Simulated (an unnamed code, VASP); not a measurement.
## CoPb in VASP and in the unnamed code

```xyz
2
Lattice="0.0000 2.8283 2.8283 2.8283 0.0000 2.8283 2.8283 2.8283 0.0000" Properties=species:S:1:pos:R:3 pbc="T T T"
Co    0.0000    0.0000    0.0000
Pb    2.8283    2.8283    2.8283
```

The cell was built by a generator and needn't be a form met in nature.

Alike in both runs: task single point; functional PBEsol; k mesh 8 × 8 × 8; occupations gaussian, width 0.0179 eV; no spin polarisation.

|  | VASP | unnamed code |
| --- | --- | --- |
| version | VASP 6.6.1 | unnamed code |
| potentials or method | VASP PAW PBE potentials, release 64 (Co, Pb_d) | PAW plane waves |
| plane-wave cutoff (eV) | 520 | 420 |
| valence electrons in the cell | 23 | 31 |

|  | VASP | unnamed code | unnamed code less VASP |
| --- | --- | --- | --- |
| pressure (GPa) | -14.1 | -14.1 | +0.03 |

The two sets of potentials don't hold the same shells in valence.

Caveats: the PAW data sets were made with another functional, which shifts forces and pressure a little (VASP). Spin polarisation is off, so any magnetic state and its effect on volume and gap are missing. The runs have no spin-orbit coupling, so splittings on Pb are missing.
